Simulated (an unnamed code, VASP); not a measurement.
## TiSe2: VASP beside the unnamed code

Wanted: the spread between two codes on one cell, functional and k mesh. Of the first pair: The structure shown is the start of the unnamed-code relaxation below; VASP solves that cell, so the two are compared at the walk's first step.

Program: the unnamed code. Level of theory: plane waves, with VASP 6.6.1 beside it; PBE. Results are calculated unless marked as measured.

### Step 1. Starting point

The cell holds 3 atoms: 1 Ti and 2 Se. Its edges and angles: a = 3.514 Å, b = 3.514 Å, c = 29.711 Å, α = 90.0°, β = 90.0°, γ = 120.0°. Vacuum lies along c. The height across the vacuum is the one that the program set for its solve, not the one typed.

Structure file:

```cif
data_structure
_symmetry_space_group_name_H-M 'P 1'
_symmetry_Int_Tables_number 1
_cell_length_a 3.5140
_cell_length_b 3.5140
_cell_length_c 29.7114
_cell_angle_alpha 90.000
_cell_angle_beta 90.000
_cell_angle_gamma 120.000
_cell_volume 317.73
loop_
_atom_site_label
_atom_site_type_symbol
_atom_site_fract_x
_atom_site_fract_y
_atom_site_fract_z
_atom_site_occupancy
Ti1 Ti 0.00000 0.00000 0.31900 1
Se2 Se 0.33333 0.66667 0.36874 1
Se3 Se 0.66667 0.33333 0.26926 1
```

### Step 2. The unnamed code: relaxation, PBE

The unnamed code runs on its default PAW (the set named soft_2) files.

The two programs are compared at the cell with which this relaxation starts, whose forces are those of its first step.

Contents of input.yaml:

```yaml
crystal:
  lattice:
    - [3.514, 0.0, 0.0]
    - [-1.757, 3.0432132689, 0.0]
    - [0.0, 0.0, 18.9556959699]
  atoms:
    - { symbol: Ti, position: [0.0, 0.0, 0.5] }
    - { symbol: Se, position: [0.3333333333, 0.6666666667, 0.5779632669] }
    - { symbol: Se, position: [0.6666666667, 0.3333333333, 0.4220367331] }
  periodic: [true, true, false]
kpoints:
  mp_grid: { grid: [9, 9, 1] }
hamiltonian:
  xc: pbe
scf:
  occupations: { method: fermi_dirac, width: 0.02 }
relax:
  f_tol: 0.01
  max_steps: 80
  cell: {}
output:
  write_density: true
  write_potential: true
  elf: true
  volumetric_format: npy
```

Launch:

```bash
dft run input.yaml --threads 4 --pin off --max-ram 14745MiB --backend cpu --events-out ev --progress --plain --runs-dir out
```

Numbers of over 12 decimals in the logs are rounded to 6 here.

The program printed:

```text
Warning: crystal.periodic: the lattice vector that does not repeat stood 0.000° off the slab's normal, 18.956 Å along it as the deck builds it. The run solves the slab on a vector along the normal, 29.711 Å long, with every atom where it was (on the deck's vector they left 16.00 Å outside them, and the widest stretch free of ions among them is 1.48 Å). A fractional position that the run reports is one of the run's ce [...]
crystal.periodic: the lattice vector that does not repeat stood 0.000° off the slab's normal, 18.956 Å along it as the deck builds it. The run solves the slab on a vector along the normal, 29.711 Å long, with every atom where it was (on the deck's vector they left 16.00 Å outside them, and the widest stretch free of ions among them is 1.48 Å). A fractional position that the run reports is one of the run's cell, which [...]
Engine: dft, aarch64-unknown-linux-gnu
Pseudopotentials: kind: paw
Pseudopotential: Ti, paw, valence charge 12, recommended cutoff 420 eV (normal), Ti.paw
Pseudopotential: Se, paw, valence charge 16, recommended cutoff 420 eV (normal), Se.paw
Functional definition: PBE
  parameter kappa = 0.804
  parameter beta = 0.066725
  exchange = pbe_x(kappa = kappa, mu = beta*pi^2/3)
  correlation = pbe_c(beta = beta)
Crystal: 3 atoms, lattice volume = 317.729 Å³
Basis set: ecut = 420 eV, 6189 PW (Γ), exchange–correlation on 48×48×400 points (8 copies of the dense FFT grid, shifted against one another)
Bands: 27, of which v1, the nominal top of the filled ones, is band 22 counted from 1 (21 counted from 0)
Symmetry: 12 space group operations
Space group: P-3m1 (ITA 164), of the structure as read, at distance tolerance 6.8e-5 Å
k-points: 12 of 81
Non-local potential: Ti, projectors of the file, l = 0: 3, l = 1: 2, l = 2: 3, l = 3: 1
Non-local potential: Se, projectors of the file, l = 0: 2, l = 1: 2, l = 2: 3, l = 3: 1
PAW form: soft (Blöchl's): semilocal exchange-correlation on the pseudo side does not see the compensation charge
PAW one-centre angular grid: Ti, 590 points (default); XC on 64 Gauss nodes
PAW one-centre angular grid: Se, 590 points (default); XC on 64 Gauss nodes
Initial density: superposition of atomic densities (neutral atoms: chi_scale 0, normalization atom), corrected by the library's trained network
Initial wavefunctions: pseudopotential atomic-orbital guess
Functional: x = pbe(κ = 0.804, μ = 0.219515), c = pbe(β = 0.066725)
SCF iter   1: F=—  HF=-13441.120042 eV  |F-HF|=—  |Δ(HF+E_count)|=         —  Δρ=1.00e-3  dr2=4.36e-3  ethr=1.77e-3  ⟨swp⟩=12.2  Hψ=1928  notcnv=0
preconditioner: auto → LDOS  [insulator: Δε(μ)=0.374 eV  Ē_g=7.279 eV  σ=0.020 eV  W_gap=0.67  n_scr=18 (ndim 8)  ℏωp=8.3 eV  f_vac=0.775  D(μ)=1.65/eV (n_scr^D=8)  ε∞_Penn≈2.3  β→1.0]
[...]
Crystal: 3 atoms, lattice volume = 321.229 Å³
Basis set: ecut = 420 eV, 6225 PW (Γ), exchange–correlation on 48×48×400 points (8 copies of the dense FFT grid, shifted against one another)
iter 1 solved again at ethr=1.43e-5 eV; its pass at ethr=3.10e-3 eV (dr2=6.31e-3 eV) is discarded
SCF iter   1: F=—  HF=-13441.191346 eV  |F-HF|=—  |Δ(HF+E_count)|=         —  Δρ=1.30e-3  dr2=7.80e-3  ethr=1.43e-5  ⟨swp⟩=3.1  Hψ=2210  notcnv=0
preconditioner: auto → LDOS  [insulator: Δε(μ)=0.191 eV  Ē_g=6.978 eV  σ=0.020 eV  W_gap=0.67  n_scr=18 (ndim 8)  ℏωp=8.3 eV  f_vac=0.771  D(μ)=1.65/eV (n_scr^D=8)  ε∞_Penn≈2.4  β→1.0]
SCF iter   2: F=—  HF=-13441.190877 eV  |F-HF|=—  |Δ(HF+E_count)|=   4.70e-4  Δρ=9.72e-4  dr2=5.98e-3  ethr=1.43e-5  ⟨swp⟩=2.4  Hψ=499  notcnv=0
SCF iter   3: F=—  HF=-13441.190440 eV  |F-HF|=—  |Δ(HF+E_count)|=   4.37e-4  Δρ=2.74e-4  dr2=4.84e-4  ethr=1.36e-5  ⟨swp⟩=2.7  Hψ=492  notcnv=0
SCF iter   4: F=—  HF=-13441.190395 eV  |F-HF|=—  |Δ(HF+E_count)|=   4.44e-5  Δρ=3.73e-5  dr2=7.52e-6  ethr=1.10e-6  ⟨swp⟩=2.8  Hψ=475  notcnv=0
SCF iter   5: F=—  HF=-13441.190414 eV  |F-HF|=—  |Δ(HF+E_count)|=   1.91e-5  Δρ=1.55e-5  dr2=9.07e-7  ethr=1.71e-8  ⟨swp⟩=3.0  Hψ=583  notcnv=0
SCF iter   6: F=-13441.190416 eV  HF=-13441.190415 eV  |F-HF|=2.93e-7  |Δ(HF+E_count)|=   9.53e-7  Δρ=4.53e-6  dr2=9.19e-8  ethr=6.82e-10  ⟨swp⟩=13.9  Hψ=2585  notcnv=0
SCF 3 converged in 6 iterations: F = -13441.190416 eV  dr2 = 9.19e-8
relax step   3: F+E_penalty+E_count = -13441.19041571 eV  Δ(F+E_penalty+E_count) = -3.286e-2 eV  max|allowed force component| = 3.863e-2 eV/Å  Δτ_max = 0.0585 Å  P = +0.126 N/m  Ω = 321.229 Å³  energy of the carried Pulay correction = -5.836e-5 eV  fix = [c, alpha, beta]  reactions: c +0.000 N/m  (6 SCF iters, dr2 threshold 3.00e-7 eV, accepted)
[...]
relax step   4: F+E_penalty+E_count = -13441.19084884 eV  Δ(F+E_penalty+E_count) = -4.331e-4 eV  max|allowed force component| = 9.543e-3 eV/Å  Δτ_max = 0.0074 Å  P = +0.047 N/m  Ω = 322.563 Å³  energy of the carried Pulay correction = -8.044e-5 eV  fix = [c, alpha, beta]  reactions: c +0.000 N/m  (5 SCF iters, dr2 threshold 9.32e-8 eV, accepted)
[...]
relax step   5: F+E_penalty+E_count = -13441.19092252 eV  Δ(F+E_penalty+E_count) = -7.368e-5 eV  max|allowed force component| = 9.543e-3 eV/Å  Δτ_max = 0.0000 Å  P = +0.046 N/m  Ω = 322.563 Å³  fix = [c, alpha, beta]  reactions: c +0.000 N/m  stress off target by 4.61e-2 N/m on what of the cell is left free  SCF on the basis re-selected at this cell (its energy is not comparable with the rows above)  (7 SCF iters)
basis re-selected at this cell: Δ(F+E_penalty+E_count) = -7.368e-5 eV, ΔP = -0.001 N/m vs the last step (what re-selecting the basis moved, of the pressure what is left beyond the Pulay correction that the steps carried, after the strain that the cell walked since its last selection, with what the two solves' SCF thresholds leave and, on support functions, any second-order correction that the steps lacked; it is no m [...]
SCF converged after 7 iterations
Free energy (F): -13441.190923 eV
Harris-Foulkes:  -13441.190923 eV  (|F-HF|=1.27e-10)
Internal energy: -13441.189017 eV  (E = F + TS)
E sigma→0 (E₀):  -13441.189970 eV
Entropy (-TS):   -0.001905 eV (-0.635 meV/atom)
Fermi energy:    -5.353316 eV
--- Per-component energies (eV) ---
  E_band       = -1578.278058
  E_kinetic    = 508.412355
  E_local      = -99465.929533  (includes V_loc(G=0)·N_el)
  E_nonlocal   = -1185.285169
  E_hartree    = 49307.071933
  E_xc         = -306.471469
  E_vxc        = -319.003458  (∫ρ·V_xc dr)
  E_paw        = -4868.790961  (= ΣΔE_a)
  E_vpaw       = 269.384934  (= ΣTr[D̂ρ^β])
  E_aug_tail   = -0.001093  (compensation charges beyond the density's cutoff)
  E_ewald      = 42569.804920
  E_smearing   = -0.001905  (= −TS)
  E_closure    = 0.000000  (closes the sum)
  Σ components = -13441.190923   (vs F -13441.190923, Δ=0.00e0)
--- Forces (eV/Å), atoms counted from 1 ---
  atom   1  Ti     0.00000000    -0.00000000     0.00000000
  atom   2  Se     0.00000000     0.00000000     0.00954336
  atom   3  Se    -0.00000000    -0.00000000    -0.00954336
  max |Σ_I F_I| component: 1.73e-18 eV/Å
--- 2D stress c σ (N/m, compression-positive) ---
        0.046130       0.000000      -0.000000
        0.000000       0.046130      -0.000000
       -0.000000      -0.000000       0.000000
  P = ½ c Tr σ = 0.0461 N/m
--- Band table (eV; the first three rows and the last of 12) ---
  k-point 0: bands = [... 18 lower, -7.5200, -6.7259, -4.8829, -4.8829, -4.8668, -4.8668, -4.5170, -1.8550, ... 1 higher]
  k-point 1: bands = [... 18 lower, -7.4869, -6.3836, -6.1007, -5.5697, -4.7721, -4.2515, -4.1338, -2.4383, ... 1 higher]
  k-point 2: bands = [... 18 lower, -7.6840, -7.4449, -6.2852, -6.1153, -4.9781, -3.9327, -3.8574, -2.8346, ... 1 higher]
  k-point 11: bands = [... 18 lower, -9.2396, -7.9786, -7.5837, -7.5837, -4.2226, -3.9048, -3.9048, -2.4459, ... 1 higher]
  the weakly bound empty levels are not read free of the cell's end (no_gap_told)
--- Relaxed structure (4 steps of the walk, 4 accepted, 1 SCFs on fresh bases) ---
  F+E_penalty+E_count = -13441.19092252 eV   max|allowed force component| = 9.543e-3 eV/Å   (the final SCF, on the basis selected at the relaxed cell)
  cell:  # Å, volume = 322.5631 Å³
    - [3.540630, 0.0, 0]
    - [-1.770315, 3.066275, 0]
    - [0, 0, 29.711392]
  atoms:
    - { symbol: Ti, position: [0, 0, 0.318997] }
    - { symbol: Se, position: [0.333333, 0.666667, 0.371038] }
    - { symbol: Se, position: [0.666667, 0.333333, 0.266956] }
```

Wall time 9 s (4 threads of Arm Neoverse V1, shared host); peak memory 0.7 GiB.

### Step 3. VASP: single point, PBE, start cell, pair 1

The same cell, functional, mesh and smearing now go to VASP, with its own data sets.

Lines of VASP's logs that name or quote its potential files are left out.

Contents of INCAR:

```
SYSTEM = TiSe2
PREC = Accurate
ENCUT = 400
EDIFF = 1E-06
NELM = 120
ISMEAR = -1
SIGMA = 0.02
LREAL = .FALSE.
ALGO = Normal
GGA = PE
NBANDS = 18
LASPH = .TRUE.
LORBIT = 11
LWAVE = .FALSE.
LCHARG = .FALSE.
ISIF = 2
LDIPOL = .TRUE.
IDIPOL = 3
DIPOL = 0.5 0.5 0.319
LVHAR = .TRUE.
GGA_COMPAT = .FALSE.
NELMDL = -8
```

Contents of POSCAR:

```
TiSe2
1.0
    3.5140000000      0.0000000000      0.0000000000
   -1.7570000000      3.0432130000      0.0000000000
    0.0000000000      0.0000000000     29.7113920000
Ti Se
1 2
Direct
    0.0000000000      0.0000000000      0.3189971039
    0.3333333881      0.6666667762      0.3687372170
    0.6666666119      0.3333332238      0.2692569907
```

Contents of KPOINTS:

```
Automatic mesh
0
Gamma
9 9 1
0 0 0
```

The projector-augmented-wave data sets are Ti_sv and Se (PBE family, release 64).

Launch:

```bash
mpirun -np 1 vasp_std
```

The program printed:

```text
[banner, memory and clock lines left out]
running    1 mpi-ranks, on    1 nodes
 distrk:  each k-point on    1 cores,    1 groups
 distr:  one band on    1 cores,    1 groups

 POSCAR found type information on POSCAR TiSe
 POSCAR found :  2 types and       3 ions
 LDA part: xc-table for (Slater+PW92), standard interpolation
 POSCAR, INCAR and KPOINTS ok, starting setup
 FFT: planning ... GRIDC
 FFT: planning ... GRID_SOFT
 FFT: planning ... GRID
 WAVECAR not read
 entering main loop
       N       E                     dE             d eps       ncg     rms          rms(c)
DAV:   1     0.157706251865E+03    0.15771E+03   -0.97184E+03   528   0.825E+02
DAV:   2     0.190309910464E+01   -0.15580E+03   -0.15220E+03   574   0.229E+02
DAV:   3    -0.201389368258E+02   -0.22042E+02   -0.21966E+02   760   0.788E+01
DAV:   4    -0.210265432095E+02   -0.88761E+00   -0.88580E+00   596   0.148E+01
DAV:   5    -0.210849742915E+02   -0.58431E-01   -0.58419E-01   678   0.302E+00
DAV:   6    -0.210854400833E+02   -0.46579E-03   -0.46578E-03   606   0.330E-01
DAV:   7    -0.210854531480E+02   -0.13065E-04   -0.13065E-04   672   0.478E-02
DAV:   8    -0.210854532507E+02   -0.10265E-06   -0.10262E-06   600   0.504E-03    0.127E+01
DAV:   9    -0.193769719072E+02    0.17085E+01   -0.28556E+01   546   0.430E+01    0.104E+01
DAV:  10    -0.186046636507E+02    0.77231E+00   -0.21391E+01   568   0.338E+01    0.564E+00
DAV:  11    -0.181556434947E+02    0.44902E+00   -0.37181E+00   468   0.156E+01    0.178E+00
DAV:  12    -0.181215722216E+02    0.34071E-01   -0.21098E-01   480   0.388E+00    0.676E-01
DAV:  13    -0.181182120903E+02    0.33601E-02   -0.17354E-02   548   0.899E-01    0.306E-01
DAV:  14    -0.181167778451E+02    0.14342E-02   -0.31628E-03   554   0.420E-01    0.559E-02
[...]
DAV:  20    -0.181170451279E+02   -0.95155E-04   -0.66517E-06   534   0.142E-02    0.562E-03
DAV:  21    -0.181170835270E+02   -0.38399E-04   -0.30374E-06   482   0.762E-03    0.406E-03
DAV:  22    -0.181171120494E+02   -0.28522E-04   -0.80448E-07   420   0.391E-03    0.161E-03
DAV:  23    -0.181171215644E+02   -0.95150E-05   -0.35511E-07   396   0.200E-03    0.115E-03
DAV:  24    -0.181171302122E+02   -0.86478E-05   -0.33418E-07   386   0.270E-03    0.523E-04
DAV:  25    -0.181171351816E+02   -0.49694E-05   -0.19589E-07   390   0.115E-03    0.440E-04
DAV:  26    -0.181171374926E+02   -0.23110E-05   -0.67468E-08   356   0.730E-04    0.285E-04
DAV:  27    -0.181171379515E+02   -0.45889E-06   -0.62755E-09   282   0.452E-04
   1 F= -.18117138E+02 E0= -.18116181E+02  d E =-.191442E-02
```

(Part 1 of 2 ends here.)

[Lines on the potential files, build, host, timing and source positions are cut from VASP's logs without a mark.]

[Logs are printed without paths, hosts, clocks, repeated set-up lines and the standing remarks that a program may print on its own settings, such as how far it seeks lower states.]

[Hosts, paths, dates, database ids (printed as entryN), source tags and the programs' standing remarks are cut or masked in the printed files.]

[VASP runs that did not converge can be left out without a line of their own.]
